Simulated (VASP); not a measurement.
Set up this calculation in VASP 6.6.1, as the native input.

| Item | Value |
| --- | --- |
| Task | single point |
| Functional | PBE |
| Potentials or basis | VASP PAW PBE potentials, release 64 (Li_sv, Ru_pv) |
| Cutoff | 520 eV |
| k mesh | 6 × 6 × 6 |
| Occupations | gaussian, width 0.1 eV |
| Spin | no spin polarisation |
| Dipole correction | no |
| Further INCAR settings | ALGO = Fast; EDIFF = 1e-06; NBANDS = 16 |

The structure of LiRu lies in POSCAR:

```
LiRu
1.0
    2.4891305080      0.0000000000      0.0000000000
    0.0000000000      2.4891305080      0.0000000000
    0.0000000000      0.0000000000      4.3790667415
Li Ru
1 1
Direct
    0.5000000000      0.5000000000      0.5000000000
    0.0000000000      0.0000000000      0.0000000000
```

The cell was built by a generator and needn't be a form met in nature.

One way to write it, as run:

INCAR

```
SYSTEM = LiRu
PREC = Accurate
ENCUT = 520
EDIFF = 1E-6
ISMEAR = 0
SIGMA = 0.1
LREAL = .False.
LASPH = .True.
NELM = 100
ALGO = Fast
ISIF = 2
LWAVE = .False.
LCHARG = .False.
GGA = PE
NBANDS = 16
```

KPOINTS

```
Automatic mesh
0
Gamma
  6 6 6
  0 0 0
```

Potentials or basis: VASP PAW PBE potentials, release 64 (Li_sv, Ru_pv).

The run is started by

```sh
$ cat potpaw_PBE.64/Li_sv/POTCAR potpaw_PBE.64/Ru_pv/POTCAR > POTCAR
$ mpirun -np 1 vasp_std > vasp.out
```

It gave:

* Band gap on the k mesh: none (metal or under the smearing width)

Caveat: the k mesh is coarse (spacing up to 0.42 Å⁻¹), so the values aren't converged.

Run time: 14 s on 1 thread of Intel Xeon 6975P-C (shared host), peak memory 0.15 GiB.
